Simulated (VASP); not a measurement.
# LaCuS2 (P4/mmm) in VASP: settings compared, part 2 of 2

VASP 6.6.1. The steps go on from the part before.

## (3) Relaxation of cell and atoms, PBE

Contents of INCAR:

```
SYSTEM = LaCuS2
PREC     = Accurate       ! precision mode
ENCUT    = 600            ! plane-wave cutoff, eV
EDIFF    = 1E-6           ! SCF threshold, eV
ISMEAR   = -1             ! smearing method
SIGMA    = 0.02           ! smearing width, eV
LREAL    = .FALSE.        ! projectors in reciprocal space
LASPH    = .TRUE.         ! aspherical terms in the spheres
NELM     = 100            ! most SCF steps
ALGO     = Normal         ! electronic algorithm
ISIF     = 3              ! what is computed and relaxed
LWAVE    = .FALSE.        ! write WAVECAR
LCHARG   = .FALSE.        ! write CHGCAR
GGA      = PE             ! functional
IBRION   = 2              ! ionic algorithm
NSW      = 80             ! ionic steps
EDIFFG   = -0.005         ! ionic threshold
```

Contents of KPOINTS:

```
regular mesh
0
G
  6 6 4
  0 0 0
```

Contents of POSCAR:

```
LaCuS2
1.0
    4.0066734974      0.0000000000      0.0000000000
    0.0000000000      4.0066734974      0.0000000000
    0.0000000000      0.0000000000      5.6662920000
Cu S La
1 2 1
Direct
    0.0000000000      0.0000000000      0.0000000000
    0.0000000000      0.0000000000      0.5000000000
    0.5000000000      0.5000000000      0.0000000000
    0.5000000000      0.5000000000      0.5000000000
```

Potentials or basis: VASP PAW PBE potentials, release 64 (Cu, S, La).

Command:

```bash
cat potpaw_PBE.64/Cu/POTCAR potpaw_PBE.64/S/POTCAR potpaw_PBE.64/La/POTCAR > POTCAR
mpirun -np 1 vasp_std > vasp.out
```

OUTCAR:

```text
SYSTEM = LaCuS2
   PREC = Accurate
   ENCUT = 600
   EDIFF = 1E-6
   ISMEAR = -1
   LREAL = .FALSE.
   LASPH = .TRUE.
   NELM = 100
   ISIF = 3
   GGA = PE
   IBRION = 2
   NSW = 80
   EDIFFG = -0.005

 ion  position               nearest neighbor table
   1  0.000  0.000  0.000-
   2  0.000  0.000  0.500-   4 2.83   4 2.83   4 2.83   4 2.83
   3  0.500  0.500  0.000-   4 2.83   4 2.83
   4  0.500  0.500  0.500-   3 2.83   3 2.83   2 2.83   2 2.83   2 2.83   2 2.83

  LATTYP: Found a simple tetragonal cell.
 ALAT       =     4.0066734974
 C/A-ratio  =     1.4142135624

  Lattice vectors:

 A1 = (   4.0066734974,   0.0000000000,   0.0000000000)
 A2 = (   0.0000000000,   4.0066734974,   0.0000000000)
 A3 = (   0.0000000000,   0.0000000000,   5.6662920000)

Analysis of symmetry for initial positions (statically):
=====================================================================
 Subroutine PRICEL returns:
 Original cell was already a primitive cell.

 Routine SETGRP: Setting up the symmetry group for a
 simple tetragonal supercell.

 Subroutine GETGRP returns: Found 16 space group operations
 (whereof 16 operations were pure point group operations)
 out of a pool of 16 trial point group operations.

The static configuration has the point symmetry D_4h.

Analysis of symmetry for dynamics (positions and initial velocities):
=====================================================================
 Subroutine PRICEL returns:
 Original cell was already a primitive cell.

 Routine SETGRP: Setting up the symmetry group for a
 simple tetragonal supercell.

 Subroutine GETGRP returns: Found 16 space group operations
 (whereof 16 operations were pure point group operations)
 out of a pool of 16 trial point group operations.

[... 121 lines left out ...]
   IALGO  =     38    algorithm
   IMIX   =      4    mixing-type and parameters
     AMIX     =   0.40;   BMIX     =  1.00
     AMIX_MAG =   1.60;   BMIX_MAG =  1.00
  volume/ion in A,a.u.               =      22.74       153.46
  Fermi-wavevector in a.u.,A,eV,Ry     =   1.179267  2.228492 18.921226  1.390671
  Thomas-Fermi vector in A             =   2.315581
   LORBIT       =      0    0 simple, 1 ext, 2 COOP (PROOUT), +10 PAW based schemes
   GGA     = PE    functional components
   LHFCALC =     F    Hartree Fock is set to
   AEXX    =    0.0000 exact exchange contribution
   IVDW    =     0    specifies the selected vdW correction
   LEPSILON=     F    determine dielectric tensor
   LRPA    =     F    only Hartree local field effects (RPA)
 conjugate gradient relaxation of ions
 non-spin polarized calculation
  energy-cutoff  :      600.00
  volume of cell :       90.96
 maximum number of plane-waves:      3080
   NGX = 17   NGY = 17   NGZ = 23

--------------------------------------- Ionic step        1  -------------------------------------------

 number of electron      34.0000006 magnetization

 Free energy of the ion-electron system (eV)
  ---------------------------------------------------
  ext. energy  EPLUGINS =         0.00000000
  ---------------------------------------------------
  free energy    TOTEN  =       -21.38760945 eV

  energy without entropy =      -21.38588653  energy(sigma->0) =      -21.38674799

------------------------ aborting loop because EDIFF is reached ----------------------------------------

  FORCE on cell =-STRESS in cart. coord.  units (eV):
  Direction    XX          YY          ZZ          XY          YZ          ZX
  --------------------------------------------------------------------------------------
  -------------------------------------------------------------------------------------
  Total        0.3800490      0.3800490     -1.5911907      0.0000000      0.0000000      0.0000000
  in kB        6.6939630      6.6939630    -28.0263130      0.0000000      0.0000000      0.0000000
  external PRESSURE =      -4.8794623 kB  Pullay stress =       0.0000000 kB
[... 291 lines left out ...]
--------------------------------------- Ionic step        9  -------------------------------------------

 number of electron      33.9999993 magnetization

 Free energy of the ion-electron system (eV)
  ---------------------------------------------------
  ext. energy  EPLUGINS =         0.00000000
  ---------------------------------------------------
  free energy    TOTEN  =       -21.41453902 eV

  energy without entropy =      -21.41272961  energy(sigma->0) =      -21.41363432

 E-fermi :   6.1234     XC(G=0):  -9.8418

 val. band max:        6.1218061081   @ k =   0.5000   0.0000   0.0000
 cond. band min:       6.1484867311   @ k =   0.5000   0.0000   0.5000
 fundamental gap:      0.0266806230
 Fermi energy:         6.1233868039

 k-point     1 :       0.0000    0.0000    0.0000
  band No.  band energies     occupation
      1     -26.3246      2.00000
      2     -10.2258      2.00000
      3     -10.0630      2.00000
      4     -10.0630      2.00000
      5      -6.9745      2.00000
      6      -6.1241      2.00000
[... 565 lines left out ...]
     20       8.2720      0.00000
     21       8.4513      0.00000

 [... further k-points ...]
[... 5 lines left out ...]
  --------------------------------------------------------------------------------------
  -------------------------------------------------------------------------------------
  Total        0.0048552      0.0048552     -0.0031997      0.0000000      0.0000000     -0.0000000
  in kB        0.0857472      0.0857472     -0.0565104      0.0000000      0.0000000     -0.0000000
  external PRESSURE =       0.0383280 kB  Pullay stress =       0.0000000 kB
[... 19 lines left out ...]
  FREE ENERGIE OF THE ION-ELECTRON SYSTEM (eV)
  ---------------------------------------------------
  free  energy   TOTEN  =       -21.4145390241 eV

  energy  without entropy=      -21.4127296094  energy(sigma->0) =      -21.41363432

 reached required accuracy - stopping structural energy minimisation
```

OSZICAR:

```text
N       E                     dE             d eps       ncg     rms          rms(c)
DAV:   1     0.310146123996E+03    0.31015E+03   -0.15219E+04  1260   0.247E+03
DAV:   2     0.397758546543E+02   -0.27037E+03   -0.25997E+03  1580   0.368E+02
DAV:   3    -0.191044212575E+02   -0.58880E+02   -0.57192E+02  2011   0.177E+02
[... 89 lines left out ...]
DAV:   1    -0.214145511248E+02   -0.14477E-04   -0.53212E-04  2060   0.346E-01    0.231E-02
DAV:   2    -0.214145432512E+02    0.78737E-05   -0.55670E-05  1794   0.168E-01    0.114E-02
DAV:   3    -0.214145400427E+02    0.32084E-05   -0.17898E-05  1544   0.109E-01    0.707E-03
DAV:   4    -0.214145389154E+02    0.11273E-05   -0.74151E-06  1890   0.376E-02    0.267E-03
DAV:   5    -0.214145390241E+02   -0.10862E-06   -0.35980E-07   875   0.113E-02
   9 F= -.21414539E+02 E0= -.21413634E+02  d E =-.413816E-04
```

Wall time 4.1 min (1 thread of Intel Xeon Platinum 8488C (Sapphire Rapids), shared host); peak memory 0.28 GiB.

What came out:

```yaml
Free_energy: -21.4145 eV
Relaxed_volume: 22.68 Å³/atom
Relaxed_cell: a = 4.055 Å, b = 4.055 Å, c = 5.518 Å, α = 90.00°, β = 90.00°, γ = 90.00°
Space_group_after_relaxing_to_0.1_Å: P4/mmm (No. 123)
Energy_gained_by_relaxing: 6.7 meV/atom
Ionic_steps: 9
Pressure_after_relaxing: 0.0 GPa
Band_gap_on_the_k_mesh: zero (bands 17 and 18 overlap by 0.41 eV)
```

Step by step:
```tsv
step	energy change (eV)	largest force (eV/Å)	pressure (GPa)	volume (Å³)
1	0.0000	0.0000	-0.49	90.96
2	-0.0222	0.0000	0.43	90.04
3	-0.0241	0.0000	0.81	89.69
4	-0.0265	0.0000	-0.17	91.02
5	-0.0269	0.0000	0.07	90.64
6	-0.0269	0.0000	0.04	90.66
7	-0.0269	0.0000	0.03	90.71
8	-0.0269	0.0000	-0.03	90.73
9	-0.0269	0.0000	0.00	90.72
```

Final structure:
```xyz
4
Lattice="4.0548 0.0000 0.0000 0.0000 4.0548 0.0000 0.0000 0.0000 5.5176" Properties=species:S:1:pos:R:3 pbc="T T T"
Cu    0.0000    0.0000    0.0000
S     0.0000    0.0000    2.7588
S     2.0274    2.0274    0.0000
La    2.0274    2.0274    2.7588
```

Levels at points of the mesh, in eV from the Fermi level:
```
           k point  band 13  band 14  band 15  band 16  band 17  band 18  band 19  band 20  band 21
(0.00, 0.00, 0.00)    -1.55    -1.55    -1.49    -1.46    -1.39    -0.32     0.26     2.36     2.45
(0.50, 0.00, 0.00)    -1.50    -1.42    -1.26    -0.95     0.00     2.10     2.34     2.45     2.53
(0.50, 0.50, 0.00)    -1.78    -1.47    -1.33    -1.28    -1.27     0.39     1.08     1.08     2.39
(0.00, 0.00, 0.50)    -1.61    -1.45    -1.29    -1.29    -1.19    -0.38     2.32     2.45     2.55
(0.50, 0.00, 0.50)    -1.36    -1.30    -1.24    -0.15     0.03     1.84     2.07     2.15     2.33
(0.50, 0.50, 0.50)    -1.32    -1.32    -1.28    -1.26    -1.20     2.39     2.39     2.48     2.48
```

Caveat: spin-orbit coupling is left out, which moves the levels of the heavy elements. With open d or f shells a metallic result of PBE can be an artefact of self-interaction; +U or a hybrid may open a gap.

## (4) Single point, r2SCAN

This run uses another cell than the first one, of 22.63 Å³/atom.

Contents of POSCAR:

```
LaCuS2
1.0
    4.0520135831      0.0000000000      0.0000000000
    0.0000000000      4.0520135831      0.0000000000
    0.0000000000      0.0000000000      5.5122015130
Cu S La
1 2 1
Direct
    0.0000000000      0.0000000000      0.0000000000
    0.0000000000      0.0000000000      0.5000000000
    0.5000000000      0.5000000000      0.0000000000
    0.5000000000      0.5000000000      0.5000000000
```

Contents of INCAR.step1:

```
SYSTEM = LaCuS2
PREC = Accurate
ENCUT = 520
ISMEAR = -1
SIGMA = 0.02
LREAL = .FALSE.
LASPH = .TRUE.
NELM = 100
NBANDS = 25
GGA = PE
ALGO = Normal
EDIFF = 1E-4
LWAVE = .TRUE.
LCHARG = .FALSE.
```

Contents of INCAR.step2:

```
SYSTEM = LaCuS2
PREC = Accurate
ENCUT = 520
EDIFF = 1E-6
ISMEAR = -1
SIGMA = 0.02
LREAL = .FALSE.
LASPH = .TRUE.
NELM = 100
ALGO = Normal
ISIF = 2
LWAVE = .FALSE.
LCHARG = .FALSE.
METAGGA = R2SCAN
LMIXTAU = .TRUE.
NBANDS = 25
ISTART = 1
```

Contents of KPOINTS:

```
Automatic mesh
0
G
  6 6 4
  0 0 0
```

Command:

```bash
cat potpaw_PBE.64/Cu/POTCAR potpaw_PBE.64/S/POTCAR potpaw_PBE.64/La/POTCAR > POTCAR
cp INCAR.step1 INCAR
mpirun -np 1 vasp_std > vasp.out
cp INCAR.step2 INCAR
mpirun -np 1 vasp_std > vasp.out
```

Wall time 2.8 min (1 thread of Intel Xeon Platinum 8488C (Sapphire Rapids), shared host); peak memory 0.25 GiB.

Results (log left out):

```
Free energy            : -61.9314 eV
Pressure               : -0.2 GPa
Band gap on the k mesh : zero (bands 17 and 18 overlap by 0.25 eV)
```

Levels at points of the mesh, in eV from the Fermi level:
```tsv
k point	band 15	band 16	band 17	band 18	band 19	band 20
(0.00, 0.00, 0.00)	-1.52	-1.47	-1.44	-0.18	0.71	2.67
(0.50, 0.00, 0.00)	-1.23	-0.99	0.00	2.48	2.72	2.85
(0.50, 0.50, 0.00)	-1.45	-1.26	-1.25	0.78	1.27	1.27
(0.00, 0.00, 0.50)	-1.27	-1.27	-1.12	-0.23	2.68	2.70
(0.50, 0.00, 0.50)	-1.22	-0.15	0.02	2.19	2.44	2.53
(0.50, 0.50, 0.50)	-1.26	-1.23	-1.15	2.81	2.81	2.88
```

Caveat: the PAW data sets were made with another functional, which shifts forces and pressure a little; spin-orbit coupling is left out, which moves the levels of the heavy elements. With open d or f shells a metallic result of r2SCAN can be an artefact of self-interaction; +U or a hybrid may open a gap.

## (5) Overview

| task | level | cell | cutoff (eV) | gap on the mesh (eV) | pressure (GPa) |
| --- | --- | --- | --- | --- | --- |
| single point | PBE | a = 4.057, b = 4.057, c = 5.517 Å, 4 atoms | 520 | none | -0.1 |
| relaxation of cell and atoms | PBE | relaxed from a = 4.007, b = 4.007, c = 5.666 Å, 4 atoms | 600 | none | 0.0 |
| single point | r2SCAN | a = 4.052, b = 4.052, c = 5.512 Å, 4 atoms | 520 | none | -0.2 |

Alike in all rows: potentials or basis VASP PAW PBE potentials, release 64 (Cu, S, La); no spin polarisation; k mesh 6 × 6 × 4; smearing fermi-dirac 0.02 eV.

Caveats: spin-orbit coupling is left out, which moves the levels of the heavy elements; the PAW data sets were made with another functional, which shifts forces and pressure a little (at least some runs).

Absolute energies hang on the potentials; compare differences alone.

The gap in the log of VASP goes by the Fermi energy; the results here count the filled bands.